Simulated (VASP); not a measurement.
A convergence study with VASP on MoSi₂ (space group no. 139 when undisturbed): a few settings are varied, all else stays as given below, so the limit is that of these other settings. One atom is moved off its site, so that forces are finite.

```yaml
crystal:
  lattice:
    - [-1.59698, 1.59698, 3.90537]
    - [1.59698, -1.59698, 3.90537]
    - [1.59698, 1.59698, -3.90537]
  atoms:
    - { symbol: Si, position: [0.67140, 0.67140, 0.00000] }
    - { symbol: Si, position: [0.33500, 0.33500, 0.00000] }
    - { symbol: Mo, position: [0.00000, 0.00000, 0.00000] }
```

Method: PBE GGA, VASP's PBE PAW potentials (set 64) (plane waves; VASP). The last row used: 300 eV cut-off, 14×14×14 Γ-centred mesh, Gaussian smearing of 0.10 eV, potentials Si Mo_sv.

```
setting        pressure (GPa)  largest force (eV/Å)  irreducible k-points
-------------  --------------  --------------------  --------------------
EDIFF = 1E-01            4.12                 0.614                   244
EDIFF = 1E-02            4.79                 0.623                   244
EDIFF = 1E-03            4.85                 0.623                   244
EDIFF = 1E-04            3.99                 0.625                   244
EDIFF = 1E-05            4.42                 0.624                   244
EDIFF = 1E-06            4.43                 0.624                   244
EDIFF = 1E-07            4.42                 0.624                   244
EDIFF = 1E-08            4.42                 0.624                   244
EDIFF = 1E-10            4.42                 0.624                   244
EDIFF = 1E-12            4.42                 0.624                   244
```

The pressure is settled only from EDIFF = 1E-05 on; at looser thresholds it scatters without a steady trend. The largest force is nearly steady from 1E-02 on.

Left out are rungs that failed or repeat a setting and relaxations that didn't move; long series are thinned to 24 rows.

The structure is a typed MoSi2 crystal (space group no. 139). The cell was not relaxed at this level, it is distorted from the ideal structure.
